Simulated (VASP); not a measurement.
VASP input:

### KPOINTS
```
K-points
0
G
 7 7 7
```

**INCAR**
```
EDIFF = 1E-6   ! SCF stop (eV)
PREC = Accurate
EDIFFG = -0.01
ALGO = Normal   ! blocked Davidson
LWAVE = F
LCHARG = F
LMAXMIX = 4
ISIF = 3
LMIXTAU = T
LASPH = T   ! aspherical one-centre terms
NELM = 100
ISMEAR = 0
IBRION = 2   ! conjugate gradients
LREAL = F   ! projection in real space or not
SIGMA = 0.05
ENCUT = 400   ! plane-wave cut-off (eV)
NSW = 60   ! most ionic steps
METAGGA = R2SCAN
SYSTEM = SnS
```

POSCAR:
```
SnS
1
    0.0000000000     2.8980679313     2.8980679313
    2.8980679313     0.0000000000     2.8980679313
    2.8980679313     2.8980679313     0.0000000000
Sn S
1 1
Direct
  0.0000000000   0.0000000000   0.0000000000
  0.5000000000   0.5000000000   0.5000000000
```

POTCAR, in this order: Sn_d S (PBE.64 set). Program: vasp_std.

**Question.** Translate this r2SCAN calculation to the unnamed code.

**Answer.** One equivalent input (not run):
Unnamed-code input:
```yaml
crystal:
  lattice:
    - [0.0000000, 2.8980679, 2.8980679]
    - [2.8980679, 0.0000000, 2.8980679]
    - [2.8980679, 2.8980679, 0.0000000]
  atoms:
    - { symbol: Sn, position: [0.0000000, 0.0000000, 0.0000000] }
    - { symbol: S, position: [0.5000000, 0.5000000, 0.5000000] }
kpoints:
  mp_grid: { grid: [7, 7, 7] }
hamiltonian:
  xc: r2scan
  pseudopotentials: { kind: paw }
scf:
  occupations: { method: gaussian, width: 0.05 }
  max_iter: 100
relax:
  max_steps: 60
  f_tol: 0.01
  cell: {}
output: { forces: true, stress: true, eigenvalues: true }
```
The two are equivalent in intent, not identical: each code has its own PAW files, so the cut-off isn't converted (ENCUT is set for VASP's; basis.ecutwfc is left out, and the unnamed code then takes the one that its files recommend); the unnamed code stops its SCF on the density residual and VASP on the energy change (EDIFF).

The structure was generated: SnS was put into the rock salt type (Fm-3m), which need not be its known phase. This run relaxes it. Symmetry was kept, so distortions that lower it aren't found. The start is the result of an earlier pass.
